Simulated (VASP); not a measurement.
Output of a VASP run:

File OSZICAR:
```
       N       E                     dE             d eps       ncg     rms          rms(c)
DAV:   1     0.102383986261E+02    0.10238E+02   -0.28196E+03   256   0.728E+02
DAV:   2    -0.478370341047E+01   -0.15022E+02   -0.13854E+02   360   0.656E+01
DAV:   3    -0.526224108290E+01   -0.47854E+00   -0.47854E+00   336   0.122E+01
DAV:   4    -0.526660228159E+01   -0.43612E-02   -0.43612E-02   416   0.121E+00
DAV:   5    -0.526660536479E+01   -0.30832E-05   -0.30831E-05   304   0.321E-02    0.336E+00
DAV:   6    -0.471158712879E+01    0.55502E+00   -0.15296E+00   280   0.530E+00    0.178E+00
DAV:   7    -0.465663127805E+01    0.54956E-01   -0.46190E-01   320   0.319E+00    0.934E-01
DAV:   8    -0.466352549653E+01   -0.68942E-02   -0.15037E-02   296   0.118E+00    0.177E-01
DAV:   9    -0.466354742609E+01   -0.21930E-04   -0.80992E-05   392   0.720E-02    0.116E-01
DAV:  10    -0.466363063913E+01   -0.83213E-04   -0.15320E-04   280   0.100E-01    0.166E-02
DAV:  11    -0.466362785210E+01    0.27870E-05   -0.11208E-05   336   0.156E-02    0.563E-03
DAV:  12    -0.466362815514E+01   -0.30304E-06   -0.19568E-06   272   0.102E-02
   1 F= -.46636282E+01 E0= -.46636281E+01  d E =-.466363E+01
       N       E                     dE             d eps       ncg     rms          rms(c)
DAV:   1    -0.466500852549E+01   -0.13807E-02   -0.15209E-02   312   0.683E-01    0.101E-01
DAV:   2    -0.466454306612E+01    0.46546E-03   -0.13471E-03   272   0.177E-01    0.523E-02
DAV:   3    -0.466446450476E+01    0.78561E-04   -0.41983E-04   296   0.930E-02    0.111E-02
DAV:   4    -0.466445967723E+01    0.48275E-05   -0.11506E-05   272   0.260E-02    0.680E-03
DAV:   5    -0.466445740625E+01    0.22710E-05   -0.95822E-07   168   0.100E-02    0.244E-03
DAV:   6    -0.466445749475E+01   -0.88506E-07   -0.62953E-08   144   0.194E-03
   2 F= -.46644575E+01 E0= -.46644575E+01  d E =-.829340E-03
```

OUTCAR:
```
------------------------ aborting loop because EDIFF is reached ----------------------------------------
  FORCE on cell =-STRESS in cart. coord.  units (eV):
  Direction    XX          YY          ZZ          XY          YZ          ZX
  --------------------------------------------------------------------------------------
  Total       -0.0143995     -0.0143995     -0.0143995     -0.0000000     -0.0000000      0.0000000
  in kB       -0.3619611     -0.3619611     -0.3619611     -0.0000000     -0.0000000      0.0000000
  external PRESSURE =      -0.3619611 kB  Pullay stress =       0.0000000 kB
  volume of cell :       63.74
      direct lattice vectors                 reciprocal lattice vectors
     0.000000000  3.170456691  3.170456691    -0.157705986  0.157705986  0.157705986
     3.170456691  0.000000000  3.170456691     0.157705986 -0.157705986  0.157705986
     3.170456691  3.170456691 -0.000000000     0.157705986  0.157705986 -0.157705986
  FREE ENERGIE OF THE ION-ELECTRON SYSTEM (eV)
  ---------------------------------------------------
  free  energy   TOTEN  =        -4.6644574948 eV

  energy  without entropy=       -4.6644574699  energy(sigma->0) =       -4.66445748

 reached required accuracy - stopping structural energy minimisation
```
(Selected blocks of OUTCAR.)

### POSCAR
```
Mg2Si
1
   -0.0000000000     3.1606069700     3.1606069700
    3.1606069700    -0.0000000000     3.1606069700
    3.1606069700     3.1606069700     0.0000000000
Mg Si
2 1
Direct
  0.2500000000   0.2500000000   0.2500000000
  0.7500000000   0.7500000000   0.7500000000
  1.0000000000   0.0000000000   1.0000000000
```

Problem. Write an INCAR and KPOINTS that could have produced this output.

Solution. One answer among several that fit: the input of the run itself, optB88-vdW, plane waves, VASP's PBE PAW potentials (set 64).

### KPOINTS
```
Automatic mesh
0
Gamma
6 6 6
0 0 0
```

### INCAR
```
! general
SYSTEM  =Mg2Si
PREC    =Accurate
ENCUT   =520
LREAL   =F
LASPH   =T

! electronic loop
EDIFF   =1E-6
NELM    =100
ALGO    =Normal

! smearing
ISMEAR  =0
SIGMA   =0.05

! functional
GGA     =BO
LUSE_VDW=T
AGGAC   =0.0
PARAM1  =0.1833333333
PARAM2  =0.22

! ions
IBRION  =2
NSW     =60
ISIF    =3
EDIFFG  =-0.02

! output
LWAVE   =F
LCHARG  =F
```

POTCAR, in this order: Mg Si (PBE.64 set). Program: vasp_std.

The compound is Mg2Si in the antifluorite structure. This run relaxes it. Symmetry was kept, so distortions that lower it aren't found. The start is the result of an earlier pass.
